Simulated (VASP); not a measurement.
Wanted: the native input for a VASP 6.6.1 run.

```
Task                    : density of states
Functional              : optB86b-vdW
Potentials or basis     : VASP PAW PBE potentials, release 64 (Ca_sv, Sc_sv, B)
Cutoff                  : 520 eV
k mesh                  : 7 × 7 × 7
Occupations             : gaussian, width 0.05 eV
Spin                    : no spin polarisation
Hubbard terms           : Sc d U = 3.5 eV
k mesh for the DOS      : 11 × 11 × 11
Occupations for the DOS : tetrahedron
Further INCAR settings  : ALGO = Normal; EDIFF = 1e-06; NBANDS = 22
```

The structure of CaScB2 lies in POSCAR:

```
Ca Sc B 
 1.0000000000000000
     3.7920630499999999    0.0000000000000000    0.0000000000000000
     0.0000000000000000    3.7920630499999999    0.0000000000000000
     0.0000000000000000    0.0000000000000000    3.9910928299999999
 Ca  Sc  B  
   1   1   2
Cartesian
  1.8960315249999997  1.8960315249999997  0.0000000000000000
  0.0000000000000000  0.0000000000000000  0.0000000000000000
  1.8960315249999997  0.0000000000000000  1.9955464150000000
  0.0000000000000000  1.8960315249999997  1.9955464150000000
```

The cell was built by a generator and needn't be a form met in nature.

The cell isn't the ideal one: volume scaled by 1.04.

One way to write it, as run:

CaScB2.cif

```cif
data_CaScB2
_cell_length_a 3.79206305
_cell_length_b 3.79206305
_cell_length_c 3.99109283
_cell_angle_alpha 90.00000000
_cell_angle_beta 90.00000000
_cell_angle_gamma 90.00000000
_space_group_name_H-M_alt 'P4/mmm'
_space_group_name_Hall '-P 4 2'
_space_group_IT_number 123
loop_
_space_group_symop_operation_xyz
'x,y,z'
'-x,-y,-z'
'-y,x,z'
'y,-x,-z'
'-x,-y,z'
'x,y,-z'
'y,-x,z'
'-y,x,-z'
'x,-y,-z'
'-x,y,z'
'-y,-x,-z'
'y,x,z'
'-x,y,-z'
'x,-y,z'
'y,x,-z'
'-y,-x,z'
loop_
_atom_site_label
_atom_site_type_symbol
_atom_site_symmetry_multiplicity
_atom_site_Wyckoff_symbol
_atom_site_fract_x
_atom_site_fract_y
_atom_site_fract_z
_atom_site_occupancy
Ca1 Ca 1 c 0.5000000000 0.5000000000 0.0000000000 1
Sc1 Sc 1 a 0.0000000000 0.0000000000 0.0000000000 1
B1 B 2 e 0.5000000000 0.0000000000 0.5000000000 1
```

INCAR.step1

```
AGGAC = 0.0
ALGO = Normal
EDIFF = 1E-6
ENCUT = 520
GGA = MK
ISIF = 2
ISMEAR = 0
LASPH = True
LCHARG = True
LDAU = True
LDAUJ = 0 0 0
LDAUL = -1 2 -1
LDAUPRINT = 1
LDAUTYPE = 2
LDAUU = 0 3.5 0
LMAXMIX = 4
LREAL = False
LUSE_VDW = True
LWAVE = False
NBANDS = 22
NELM = 80
PARAM1 = 0.1234
PARAM2 = 1.0
PREC = Accurate
SIGMA = 0.05
```

KPOINTS.step1

```
k-points
0
Gamma
  7 7 7
```

INCAR.step2

```
AGGAC = 0.0
ALGO = Normal
EDIFF = 1E-6
ENCUT = 520
GGA = MK
ICHARG = 11
ISIF = 2
ISMEAR = -5
LASPH = True
LCHARG = False
LDAU = True
LDAUJ = 0 0 0
LDAUL = -1 2 -1
LDAUPRINT = 1
LDAUTYPE = 2
LDAUU = 0 3.5 0
LMAXMIX = 4
LORBIT = 10
LREAL = False
LUSE_VDW = True
LWAVE = False
NBANDS = 22
NEDOS = 1001
NELM = 80
PARAM1 = 0.1234
PARAM2 = 1.0
PREC = Accurate
SIGMA = 0.05
```

KPOINTS.step2

```
k-points
0
Gamma
  11 11 11
```

Potentials or basis: VASP PAW PBE potentials, release 64 (Ca_sv, Sc_sv, B).

Launch:

```console
$ ase convert -i cif -o vasp CaScB2.cif POSCAR
$ cat potpaw_PBE.64/Ca_sv/POTCAR potpaw_PBE.64/Sc_sv/POTCAR potpaw_PBE.64/B/POTCAR > POTCAR
$ cp INCAR.step1 INCAR
$ cp KPOINTS.step1 KPOINTS
$ mpirun -np 1 vasp_std > vasp.out
$ cp INCAR.step2 INCAR
$ cp KPOINTS.step2 KPOINTS
$ mpirun -np 1 vasp_std > vasp.out
```

Results of the run:

* Valence electrons inside the program's atomic spheres: Ca 8.44; Sc 9.37; B 1.55

Caveat: U without spin polarisation on a metal has little footing; the U is typed as a test and isn't derived for this compound.

Wall time 4.6 min on 1 thread of Intel(R) Xeon(R) Platinum 8375C CPU @ 2.90GHz (Ice Lake), on a shared host, peak memory 0.45 GiB.
